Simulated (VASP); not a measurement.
Wanted: the native input for a VASP 6.6.1 run.

- Task: single point
- Functional: PBE
- Potentials or basis: VASP PAW PBE potentials, release 64 (Nb_sv, B)
- Cutoff: 520 eV
- k mesh: 12 × 12 × 12
- Occupations: gaussian, width 0.1 eV
- Spin: no spin polarisation
- Dipole correction: no
- Further INCAR settings: ALGO = Fast; EDIFF = 1e-06; NBANDS = 23

The structure of NbB5 lies in POSCAR:

```
NbB5
1.0
    4.2281949378      0.0000000000      0.0000000000
   -2.1140974689      3.6617242283      0.0000000000
    0.0000000000      0.0000000000      2.9374314180
Nb B
1 5
Direct
    0.0000000000      0.0000000000      0.0000000000
    0.0000000000      0.5000000000      0.5000000000
    0.3333333333      0.6666666667      0.0000000000
    0.6666666667      0.3333333333      0.0000000000
    0.5000000000      0.0000000000      0.5000000000
    0.5000000000      0.5000000000      0.5000000000
```

The cell was built by a generator and needn't be a form met in nature.

The cell isn't the ideal one: species swapped into the SrCu5 type (P6/mmm, No. 191).

The input as run:

INCAR

```
  PREC = Accurate
  ENCUT = 520
  EDIFF = 1E-6
  ISMEAR = 0
  SIGMA = 0.1
  LREAL = F
  LASPH = T
  NELM = 80
  ALGO = Fast
  ISIF = 2
  LWAVE = F
  LCHARG = T
  GGA = PE
  LELF = T
  LVHAR = T
  NBANDS = 23
```

KPOINTS

```
Automatic mesh
0
Gamma
  12 12 12
```

Potentials or basis: VASP PAW PBE potentials, release 64 (Nb_sv, B).

The run is started by

```console
$ cat potpaw_PBE.64/Nb_sv/POTCAR potpaw_PBE.64/B/POTCAR > POTCAR
$ mpirun -np 1 vasp_std > vasp.out
```

Results of the run:

```json
{"Pressure": "-0.3 GPa", "Band gap on the k mesh": "none (metal or under the smearing width)"}
```

Wall time 99 s on 1 thread of Intel(R) Xeon(R) 6975P-C (Granite Rapids), with other jobs on the host, peak memory 0.24 GiB.
